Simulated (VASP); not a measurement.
VASP runs on RbCl (space group Fm-3m) share one base input (PBE GGA, plane waves, VASP's PBE PAW potentials (set 64)) and change the settings named in each case.

### POSCAR
```
RbCl
1
    0.0000000000     3.2276420000     3.2276420000
    3.2276420000     0.0000000000     3.2276420000
    3.2276420000     3.2276420000     0.0000000000
Rb Cl
1 1
Direct
  0.0000000000   0.0000000000   0.0000000000
  0.5000000000   0.5000000000   0.5000000000
```

File KPOINTS:
```
Automatic mesh
0
Gamma
  9 9 9
```

**INCAR**
```
# general
SYSTEM  = RbCl
PREC    = Accurate
ENCUT   = 300   # plane-wave cut-off (eV)
LREAL   = .FALSE.   # projection in real space or not
LASPH   = .TRUE.

# electronic loop
EDIFF   = 1E-6
NELM    = 100
ALGO    = Normal   # blocked Davidson
LMAXMIX = 4

# smearing
ISMEAR  = -1   # Fermi-Dirac
SIGMA   = 0.01

# functional
GGA     = PE   # PBE

# ions
ISIF    = 2   # forces and stress, cell fixed

# output
LWAVE   = .FALSE.
LCHARG  = .FALSE.
```

POTCAR, in this order: Rb_sv Cl (PBE.64 set). Program: vasp_std.

```tsv
change	E(σ→0) (eV/atom)	pressure (GPa)
base run	-3.3137	1.92
GGA = PS	-3.4438	0.58
GGA_COMPAT = .FALSE., LNONCOLLINEAR = .TRUE., LSORBIT = .TRUE., MAGMOM = 0.0 0.0 0.0 0.0 0.0 0.0, program vasp_ncl	-3.3273	1.91
KPOINTS 5×5×5 Γ-centred mesh	-3.3137	1.92
```
 Energies of different potentials or functionals have different zeros.

The structure comes from a computed database's RbCl entry; how it stands against other phases isn't given here. The cell was not relaxed at this level, its lattice was scaled by up to 2.5 %.
